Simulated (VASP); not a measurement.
# CdH2: band edges, masses and strain, part 9 of 11

Aim: the gap of CdH2, the masses at its band edges and their response to strain. The cell is generated by rule, not measured, and may not be a known phase.

VASP 6.6.1, plane waves and PAW; the level of theory is named at each step.

So far, least gap on mesh and path (eV): step 3 (bands on a dense mesh) 1.32; step 8 (bands on the mesh of the strain series) 1.33; step 10 (bands of the strained cell, strain hydrostatic -0.5 %) 1.37; step 12 (bands of the strained cell, strain hydrostatic 0.5 %) 1.29; step 16 (bands of the strained cell, strain along x 0.5 %) 1.32.

## Step 20: Bands of the strained cell

Level of this step: PBE; plane waves and PAW (Cd, H); invented cell (VASP).

File INCAR:

```
SYSTEM = CdH2
PREC = Accurate
ENCUT = 400
EDIFF = 1E-06
NELM = 100
ISMEAR = 0
SIGMA = 0.02
LREAL = .FALSE.
ALGO = Normal
GGA = PE
NBANDS = 20
LORBIT = 11
LWAVE = .FALSE.
LCHARG = .FALSE.
KPAR = 4
ISIF = 2
```

File POSCAR:

```
CdH2
1.0
    3.3234005750      0.0000000000      0.0000000000
   -1.6617002870      2.8925400716      0.0000000000
    0.0000000000      0.0000000000      5.6135500000
Cd H
1 2
Direct
    0.0000000000      0.0000000000      0.0000000000
    0.3337210503      0.6674421015      0.1681729543
    0.6662789497      0.3325578985      0.8318270457
```

File KPOINTS:

```
Automatic mesh
0
Gamma
10 10 6
0 0 0
```

File KPOINTS_OPT:

```
Line mode
16
Line-mode
Reciprocal
  0.00000000   0.00000000   0.00000000 GAMMA
 -0.66501242   0.33250621   0.00000000 X

 -0.66501242   0.33250621   0.00000000 X
 -0.50000000   0.00000000   0.00000000 S

 -0.50000000   0.00000000   0.00000000 S
 -0.50000000   0.00000000   0.50000000 R

 -0.50000000   0.00000000   0.50000000 R
 -0.66501242   0.33250621   0.50000000 A

 -0.66501242   0.33250621   0.50000000 A
  0.00000000   0.00000000   0.50000000 Z

  0.00000000   0.00000000   0.50000000 Z
  0.00000000   0.00000000   0.00000000 GAMMA

  0.00000000   0.00000000   0.00000000 GAMMA
  0.00000000  -0.50000000   0.00000000 Y

  0.00000000  -0.50000000   0.00000000 Y
 -0.33498758  -0.33250621   0.00000000 X1

 -0.33498758  -0.33250621   0.00000000 X1
 -0.33498758  -0.33250621   0.50000000 A1

 -0.33498758  -0.33250621   0.50000000 A1
  0.00000000  -0.50000000   0.50000000 T

  0.00000000  -0.50000000   0.50000000 T
  0.00000000  -0.50000000   0.00000000 Y

  0.00000000   0.00000000   0.50000000 Z
  0.00000000  -0.50000000   0.50000000 T
```

Potentials, in the order of the species: Cd and H (PBE family, release 64).

The run is started by

```
> mpirun -np 4 vasp_std
```

The program printed:

```text
[... set-up lines as in an earlier step ...]
 entering main loop
       N       E                     dE             d eps       ncg     rms          rms(c)
DAV:   1     0.677737195557E+02    0.67774E+02   -0.56792E+03  7296   0.493E+02
DAV:   2    -0.477444090680E+01   -0.72548E+02   -0.67639E+02  7932   0.158E+02
DAV:   3    -0.685560281065E+01   -0.20812E+01   -0.20746E+01  8236   0.288E+01
DAV:   4    -0.686145716978E+01   -0.58544E-02   -0.58541E-02  7760   0.151E+00
[...]
DAV:  10    -0.622015014574E+01   -0.26844E-03   -0.24627E-04  7548   0.106E-01    0.212E-02
DAV:  11    -0.622016497390E+01   -0.14828E-04   -0.15501E-05  7888   0.213E-02    0.986E-03
DAV:  12    -0.622016517534E+01   -0.20144E-06   -0.10028E-06  7692   0.746E-03
   1 F= -.62201652E+01 E0= -.62201652E+01  d E =-.169989E-18
 Start KPOINTS_OPT (optional k-point list driver)
k-point batch [1-172\192]
       N       E                     dE             ncg
DAV:   1    -0.690641659161E+04   -0.72558E+05     7312
DAV:   2    -0.192395265960E+05   -0.12333E+05     8000
DAV:   3    -0.195963359830E+05   -0.35681E+03     8320
DAV:   4    -0.195973863207E+05   -0.10503E+01     7760
DAV:   5    -0.195973941065E+05   -0.77858E-02     8004
DAV:   6    -0.195973942032E+05   -0.96653E-04     8044
DAV:   7    -0.195973942044E+05   -0.11976E-05     6108
DAV:   8    -0.195973942045E+05   -0.11914E-06     5016
k-point batch [173-192\192]
       N       E                     dE             ncg
DAV:   1     0.589108042302E+05   -0.71394E+04      824
DAV:   2     0.573719177695E+05   -0.15389E+04      936
DAV:   3     0.573256056501E+05   -0.46312E+02      972
DAV:   4     0.573254745322E+05   -0.13112E+00      908
DAV:   5     0.573254736319E+05   -0.90032E-03      928
DAV:   6     0.573254736212E+05   -0.10639E-04      956
DAV:   7     0.573254736211E+05   -0.12665E-06      732
```

Run time: 39 s. Hardware: 4 MPI ranks of AMD EPYC 7R43, shared host; peak memory 1.1 GiB.

OUTCAR, selected parts (step 20):

```text
  Total       -1.6141722     -1.6195072     -0.2311211     -0.0000000      0.0023077      0.0000000
  in kB      -47.9248526    -48.0832486     -6.8619963     -0.0000000      0.0685160      0.0000000
  external PRESSURE =     -34.2900325 kB  Pullay stress =       0.0000000 kB

 POSITION                                       TOTAL-FORCE (eV/Angst)
 -----------------------------------------------------------------------------------
      0.00000      0.00000      0.00000         0.000000      0.000000      0.000000
     -0.00000      1.93060      0.94405         0.000000      0.001199      0.000618
      1.66170      0.96194      4.66950        -0.000000     -0.001199     -0.000618
 -----------------------------------------------------------------------------------
    total drift:                                0.000000      0.000000     -0.000000

  FREE ENERGIE OF THE ION-ELECTRON SYSTEM (eV)
  ---------------------------------------------------
  free  energy   TOTEN  =        -6.2201651753 eV

  energy  without entropy=       -6.2201651753  energy(sigma->0) =       -6.22016518

[... 2 parts as in an earlier step ...]

[... 1 further part left out ...]
[key lines of the parts left out:]
E-fermi :  -2.1471
```

The electronic bands at the labelled points (eV, zero at the valence-band top; v1 is the highest filled band, c1 the lowest empty one):

```
          point     v4     v3     v2     v1    c1    c2     c3     c4
              Γ  -7.17  -7.17  -6.28  -1.91  4.85  8.72   9.90  13.03
0.53 of the way  -7.27  -7.12  -4.93  -0.31  4.66  5.74   6.39   9.35
              X  -7.35  -7.20  -1.25  -1.21  1.29  6.69   6.70   6.77
0.53 of the way  -7.17  -7.11  -2.66  -0.90  2.68  5.29   6.91   8.90
              S  -7.16  -6.95  -3.18  -1.03  3.38  4.86   8.38   8.69
0.47 of the way  -7.15  -6.95  -3.16  -1.00  3.24  4.48   8.43   8.98
              R  -7.15  -6.95  -3.13  -0.96  3.09  4.08   8.48   9.44
0.47 of the way  -7.16  -7.11  -2.60  -0.84  2.61  4.49   6.38   8.78
              A  -7.35  -7.20  -1.21  -1.17  1.43  5.79   6.01   6.02
0.47 of the way  -7.27  -7.12  -4.84  -0.64  4.74  5.06   8.58   9.78
              Z  -7.17  -7.17  -6.17  -2.35  6.22  8.62  10.86  11.25
0.47 of the way  -7.17  -7.17  -6.22  -2.16  5.55  8.70  10.08  13.09
              Γ  -7.17  -7.17  -6.28  -1.91  4.85  8.72   9.90  13.03
0.47 of the way  -7.27  -7.20  -5.62  -0.86  5.57  5.73   7.68  10.25
              Y  -7.16  -6.95  -3.20  -1.10  3.41  4.81   8.48   8.66
0.47 of the way  -7.17  -7.12  -2.66  -0.96  2.71  5.25   6.93   8.90
             X1  -7.35  -7.20  -1.25  -1.21  1.29  6.69   6.70   6.77
0.53 of the way  -7.35  -7.20  -1.23  -1.19  1.36  6.18   6.27   6.28
             A1  -7.35  -7.20  -1.21  -1.17  1.43  5.79   6.01   6.02
0.47 of the way  -7.17  -7.16  -2.45  -0.87  2.47  4.58   6.19   8.45
              T  -7.15  -6.95  -3.14  -1.02  3.10  4.03   8.59   9.48
0.47 of the way  -7.15  -6.95  -3.17  -1.06  3.23  4.35   8.54   9.06
              Y  -7.16  -6.95  -3.20  -1.10  3.41  4.81   8.48   8.66
      jump to Z  -7.17  -7.17  -6.17  -2.35  6.22  8.62  10.86  11.25
0.53 of the way  -7.24  -7.18  -5.27  -1.00  4.59  6.57   9.10   9.98
              T  -7.15  -6.95  -3.14  -1.02  3.10  4.03   8.59   9.48
```

Of the projections kept (Cd, H), the largest for each band there; the rest of the weight can lie on other orbitals:

```
point       v4       v3       v2       v1       c1       c2       c3       c4
    Γ  Cd 1.00  Cd 1.00  Cd 0.82   H 0.74  Cd 0.92   H 0.73   H 0.68  Cd 0.96
    X  Cd 1.00  Cd 1.00   H 0.54   H 0.53  Cd 0.98  Cd 0.62  Cd 0.62  Cd 0.96
    S  Cd 1.00  Cd 1.00   H 0.64  Cd 0.72  Cd 0.57  Cd 0.81  Cd 0.93  Cd 0.79
    R  Cd 1.00  Cd 1.00   H 0.64  Cd 0.71  Cd 0.62  Cd 0.84  Cd 0.93  Cd 0.64
    A  Cd 1.00  Cd 1.00   H 0.54   H 0.54  Cd 0.98  Cd 0.96  Cd 0.68  Cd 0.68
    Z  Cd 1.00  Cd 1.00  Cd 0.82   H 0.73   H 1.00  Cd 0.53  Cd 0.75   H 0.62
```

For the least gap on mesh and path, step 8 gave 1.33 eV; this run, with strain along y 0.5 %, gives 1.29 eV.

## Step 21: Strained cell, atoms relaxed

INCAR, as its differences from that of step 20:

```diff
@@ -10,3 +10,3 @@
 GGA = PE
-NBANDS = 20
+NBANDS = 13
 LORBIT = 11
@@ -15,2 +15,5 @@
 KPAR = 4
+IBRION = 2
+NSW = 30
 ISIF = 2
+EDIFFG = -0.003
```

File POSCAR:

```
CdH2
1.0
    3.3234005750      0.0000000000      0.0000000000
   -1.6617002870      2.8781493250      0.0000000000
    0.0000000000      0.0000000000      5.5854822500
Cd H
1 2
Direct
    0.0000000000      0.0000000000      0.0000000000
    0.3333333330      0.6666666670      0.1689367842
    0.6666666670      0.3333333330      0.8310632158
```

KPOINTS is that of step 20.

The run is started by

```
> mpirun -np 4 vasp_std
```

The program printed:

```text
[... set-up lines as in an earlier step ...]
 entering main loop
       N       E                     dE             d eps       ncg     rms          rms(c)
DAV:   1     0.609898085982E+02    0.60990E+02   -0.60241E+03  1960   0.763E+02
DAV:   2    -0.512675847844E+01   -0.66117E+02   -0.63273E+02  2217   0.217E+02
DAV:   3    -0.686268557101E+01   -0.17359E+01   -0.17342E+01  2167   0.385E+01
DAV:   4    -0.686729753230E+01   -0.46120E-02   -0.46118E-02  2192   0.201E+00
[...]
DAV:  10    -0.622677310052E+01   -0.32792E-03   -0.31378E-04  2047   0.160E-01    0.196E-02
DAV:  11    -0.622678573569E+01   -0.12635E-04   -0.15315E-05  2202   0.317E-02    0.158E-02
DAV:  12    -0.622678650972E+01   -0.77402E-06   -0.24668E-06  2017   0.156E-02
   1 F= -.62267865E+01 E0= -.62267865E+01  d E =-.622679E+01
[...]
2 F= -.62268037E+01 E0= -.62268037E+01  d E =-.172112E-04
[...]
3 F= -.62268386E+01 E0= -.62268386E+01  d E =-.521013E-04
[...]
4 F= -.62268366E+01 E0= -.62268366E+01  d E =-.501211E-04
[...]
5 F= -.62268497E+01 E0= -.62268497E+01  d E =-.632394E-04
[...]
reached required accuracy - stopping structural energy minimisation
```

It took 15 s on 4 MPI ranks; peak memory 0.58 GiB.

Parts of OUTCAR (step 21):

```text
  Total       -1.5563727     -1.5563727     -0.2392241     -0.0000000      0.0000000      0.0000000
  in kB      -46.6731904    -46.6731904     -7.1739573     -0.0000000      0.0000000      0.0000000
  external PRESSURE =     -33.5067794 kB  Pullay stress =       0.0000000 kB

 POSITION                                       TOTAL-FORCE (eV/Angst)
 -----------------------------------------------------------------------------------
      0.00000      0.00000      0.00000         0.000000      0.000000     -0.000000
     -0.00000      1.91877      0.94824         0.000000      0.000000     -0.000277
      1.66170      0.95938      4.63724        -0.000000      0.000000      0.000277
 -----------------------------------------------------------------------------------
    total drift:                                0.000000      0.000000     -0.000000

  FREE ENERGIE OF THE ION-ELECTRON SYSTEM (eV)
  ---------------------------------------------------
  free  energy   TOTEN  =        -6.2268497492 eV

  energy  without entropy=       -6.2268497492  energy(sigma->0) =       -6.22684975

[... 2 parts as in an earlier step ...]

[... 2 further parts left out ...]
[key lines of the parts left out:]
E-fermi :  -2.1327
```

## Step 22: Bands of the strained cell

INCAR, as its differences from that of step 21:

```diff
@@ -10,3 +10,3 @@
 GGA = PE
-NBANDS = 13
+NBANDS = 20
 LORBIT = 11
@@ -15,5 +15,2 @@
 KPAR = 4
-IBRION = 2
-NSW = 30
 ISIF = 2
-EDIFFG = -0.003
```

File POSCAR:

```
CdH2
1.0
    3.3234005750      0.0000000000      0.0000000000
   -1.6617002870      2.8781493250      0.0000000000
    0.0000000000      0.0000000000      5.5854822500
Cd H
1 2
Direct
    0.0000000000      0.0000000000      0.0000000000
    0.3333333330      0.6666666670      0.1697692894
    0.6666666670      0.3333333330      0.8302307106
```

KPOINTS is that of step 21.

File KPOINTS_OPT:

```
Line mode
16
Line-mode
Reciprocal
  0.00000000   0.00000000   0.00000000 GAMMA
  0.50000000   0.00000000   0.00000000 M

  0.50000000   0.00000000   0.00000000 M
  0.33333333   0.33333333   0.00000000 K

  0.33333333   0.33333333   0.00000000 K
  0.00000000   0.00000000   0.00000000 GAMMA

  0.00000000   0.00000000   0.00000000 GAMMA
  0.00000000   0.00000000   0.50000000 A

  0.00000000   0.00000000   0.50000000 A
  0.50000000   0.00000000   0.50000000 L

  0.50000000   0.00000000   0.50000000 L
  0.33333333   0.33333333   0.50000000 H

  0.33333333   0.33333333   0.50000000 H
  0.00000000   0.00000000   0.50000000 A

  0.50000000   0.00000000   0.50000000 L
  0.50000000   0.00000000   0.00000000 M

  0.33333333   0.33333333   0.00000000 K
  0.33333333   0.33333333   0.50000000 H
```

The run is started by

```
> mpirun -np 4 vasp_std
```

The program printed:

```text
[... set-up lines as in an earlier step ...]
 entering main loop
       N       E                     dE             d eps       ncg     rms          rms(c)
DAV:   1     0.699717710080E+02    0.69972E+02   -0.55853E+03  3016   0.491E+02
DAV:   2    -0.471397803850E+01   -0.74686E+02   -0.69576E+02  3332   0.160E+02
DAV:   3    -0.686076178624E+01   -0.21468E+01   -0.21402E+01  3456   0.293E+01
DAV:   4    -0.686669750436E+01   -0.59357E-02   -0.59355E-02  3216   0.153E+00
[...]
DAV:  10    -0.622683472336E+01   -0.26619E-03   -0.24211E-04  3164   0.105E-01    0.212E-02
DAV:  11    -0.622684941608E+01   -0.14693E-04   -0.15327E-05  3316   0.212E-02    0.998E-03
DAV:  12    -0.622684962314E+01   -0.20706E-06   -0.10119E-06  3208   0.748E-03
   1 F= -.62268496E+01 E0= -.62268496E+01  d E =-.794787E-25
 Start KPOINTS_OPT (optional k-point list driver)
k-point batch [1-72\144]
       N       E                     dE             ncg
DAV:   1    -0.289953729218E+04   -0.21010E+05     3072
DAV:   2    -0.825323979677E+04   -0.53537E+04     3376
DAV:   3    -0.840227336613E+04   -0.14903E+03     3588
DAV:   4    -0.840271318533E+04   -0.43982E+00     3340
DAV:   5    -0.840271648841E+04   -0.33031E-02     3396
DAV:   6    -0.840271652936E+04   -0.40953E-04     3500
DAV:   7    -0.840271652986E+04   -0.50081E-06     2764
k-point batch [73-144\144]
       N       E                     dE             ncg
DAV:   1    -0.269222264497E+04   -0.34194E+05     3048
DAV:   2    -0.793624787073E+04   -0.52440E+04     3324
DAV:   3    -0.809038073409E+04   -0.15413E+03     3392
DAV:   4    -0.809082593212E+04   -0.44520E+00     3192
DAV:   5    -0.809082913451E+04   -0.32024E-02     3280
DAV:   6    -0.809082917351E+04   -0.38998E-04     3288
DAV:   7    -0.809082917399E+04   -0.47793E-06     2356
```

The job ended after 20 s (4 MPI ranks; peak memory 0.71 GiB).

Parts of OUTCAR (step 22):

```text
  Total       -1.5524046     -1.5524046     -0.2327665     -0.0000000     -0.0000000      0.0000000
  in kB      -46.5541944    -46.5541944     -6.9803033     -0.0000000     -0.0000000      0.0000000
  external PRESSURE =     -33.3628974 kB  Pullay stress =       0.0000000 kB

 POSITION                                       TOTAL-FORCE (eV/Angst)
 -----------------------------------------------------------------------------------
      0.00000      0.00000      0.00000        -0.000000      0.000000     -0.000000
     -0.00000      1.91877      0.94824         0.000000     -0.000000     -0.000220
      1.66170      0.95938      4.63724         0.000000      0.000000      0.000220
 -----------------------------------------------------------------------------------
    total drift:                               -0.000000      0.000000      0.000000

  FREE ENERGIE OF THE ION-ELECTRON SYSTEM (eV)
  ---------------------------------------------------
  free  energy   TOTEN  =        -6.2268496231 eV

  energy  without entropy=       -6.2268496231  energy(sigma->0) =       -6.22684962

[... 2 parts as in an earlier step ...]

[... 1 further part left out ...]
[key lines of the parts left out:]
E-fermi :  -2.1064
```

The run ends at a pressure of -3.34 GPa, with forces up to 2.2e-4 eV/Å.

## Step 23: Strained cell, atoms relaxed

INCAR, as its differences from that of step 22:

```diff
@@ -10,3 +10,3 @@
 GGA = PE
-NBANDS = 20
+NBANDS = 13
 LORBIT = 11
@@ -15,2 +15,5 @@
 KPAR = 4
+IBRION = 2
+NSW = 30
 ISIF = 2
+EDIFFG = -0.003
```

File POSCAR:

```
CdH2
1.0
    3.3234005750      0.0000000000      0.0000000000
   -1.6617002870      2.8781493250      0.0000000000
    0.0000000000      0.0000000000      5.6416177500
Cd H
1 2
Direct
    0.0000000000      0.0000000000      0.0000000000
    0.3333333330      0.6666666670      0.1689367842
    0.6666666670      0.3333333330      0.8310632158
```

KPOINTS is that of step 22.

The run is started by

```
> mpirun -np 4 vasp_std
```

The program printed:

```text
[... set-up lines as in an earlier step ...]
 entering main loop
       N       E                     dE             d eps       ncg     rms          rms(c)
DAV:   1     0.616256220452E+02    0.61626E+02   -0.59680E+03  1928   0.755E+02
DAV:   2    -0.510157298266E+01   -0.66727E+02   -0.63823E+02  2252   0.216E+02
DAV:   3    -0.686159778194E+01   -0.17600E+01   -0.17587E+01  2182   0.388E+01
DAV:   4    -0.686609443964E+01   -0.44967E-02   -0.44966E-02  2117   0.202E+00
[...]
DAV:  10    -0.622668943288E+01   -0.32469E-03   -0.31284E-04  2067   0.160E-01    0.198E-02
DAV:  11    -0.622670196427E+01   -0.12531E-04   -0.15219E-05  2217   0.317E-02    0.156E-02
DAV:  12    -0.622670270586E+01   -0.74159E-06   -0.24100E-06  2047   0.154E-02
   1 F= -.62267027E+01 E0= -.62267027E+01  d E =-.622670E+01
[...]
2 F= -.62267221E+01 E0= -.62267221E+01  d E =-.193573E-04
[...]
3 F= -.62267620E+01 E0= -.62267620E+01  d E =-.592727E-04
[...]
4 F= -.62267608E+01 E0= -.62267608E+01  d E =-.580836E-04
[...]
5 F= -.62267748E+01 E0= -.62267748E+01  d E =-.720922E-04
[...]
reached required accuracy - stopping structural energy minimisation
```

Wall time 16 s (4 MPI ranks); peak memory 0.59 GiB; 62 s of CPU time.

Parts of OUTCAR (step 23):

```text
  Total       -1.5526810     -1.5526810     -0.2362748     -0.0000000      0.0000000      0.0000000
  in kB      -46.0991743    -46.0991743     -7.0150108     -0.0000000      0.0000000      0.0000000
  external PRESSURE =     -33.0711198 kB  Pullay stress =       0.0000000 kB

 POSITION                                       TOTAL-FORCE (eV/Angst)
 -----------------------------------------------------------------------------------
      0.00000      0.00000      0.00000         0.000000      0.000000      0.000000
     -0.00000      1.91877      0.94816         0.000000     -0.000000      0.000295
      1.66170      0.95938      4.69346        -0.000000      0.000000     -0.000295
 -----------------------------------------------------------------------------------
    total drift:                               -0.000000      0.000000     -0.000000

  FREE ENERGIE OF THE ION-ELECTRON SYSTEM (eV)
  ---------------------------------------------------
  free  energy   TOTEN  =        -6.2267747980 eV

  energy  without entropy=       -6.2267747980  energy(sigma->0) =       -6.22677480

[... 2 parts as in an earlier step ...]

[... 2 further parts left out ...]
[key lines of the parts left out:]
E-fermi :  -2.2015
```

(Continued in part 10 of 11.)

[Lines on the potential files, build, host, timing and source positions are cut from VASP's logs without a mark.]

[Logs are printed without paths, hosts, clocks, repeated set-up lines and the standing remarks that a program may print on its own settings, such as how far it seeks lower states.]

[Hosts, paths, dates, database ids (printed as entryN), source tags and the programs' standing remarks are cut or masked in the printed files.]

[In band tables of VASP the shares of atoms and orbitals are scaled to a sum of 1 inside the atoms' spheres.]
